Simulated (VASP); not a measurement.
Here is the system, in a cell already compressed to about 5 GPa:

```
CELL_PARAMETERS angstrom
      4.39329     0.00000     0.00000
      0.00000     4.39329     0.00000
      0.00000     0.00000     2.85707
ATOMIC_POSITIONS crystal
  Mn 0.00000 0.00000 0.00000
  Mn 0.50000 0.50000 0.50000
  O  0.30373 0.30373 0.00000
  O  0.80373 0.19627 0.50000
  O  0.19627 0.80373 0.50000
  O  0.69627 0.69627 0.00000
```
Starting moments (μB, in the order of the record's atoms Mn Mn O O O O): 2.5 -2.5 0.0 0.0 0.0 0.0.

Method: PBE GGA, VASP's PBE PAW potentials (set 64) (plane waves; VASP). Settings: 620 eV cut-off, 7×7×11 Γ-centred mesh, first-order Methfessel-Paxton smearing of 0.10 eV, potentials Mn_pv O.

Q: The ions, cell shape and volume at an external pressure of 10.0 GPa are relaxed. Which structure does the run end with?

A: 
```
CELL_PARAMETERS angstrom
      4.36224     0.00000     0.00000
      0.00000     4.36224     0.00000
      0.00000     0.00000     2.84162
ATOMIC_POSITIONS crystal
  Mn 0.00000 0.00000 0.00000
  Mn 0.50000 0.50000 0.50000
  O  0.30330 0.30330 0.00000
  O  0.80330 0.19670 0.50000
  O  0.19670 0.80330 0.50000
  O  0.69670 0.69670 0.00000
```
Space group P4_2/mnm (136), at a tolerance of 0.03 Å. The cell ends with 0.00 μB, on the sites 2.46 -2.46 -0.05 0.05 0.05 -0.05 μB.

Q: How do energy and volume change from the first to the last step?

A: The energy (σ→0) changes by +8.4 meV/atom and the volume by -1.9 %, in 6 ionic steps.

The compound is MnO2 in the rutile structure. This run relaxes it under an external pressure of 10 GPa. Symmetry was kept, so distortions that lower it aren't found.
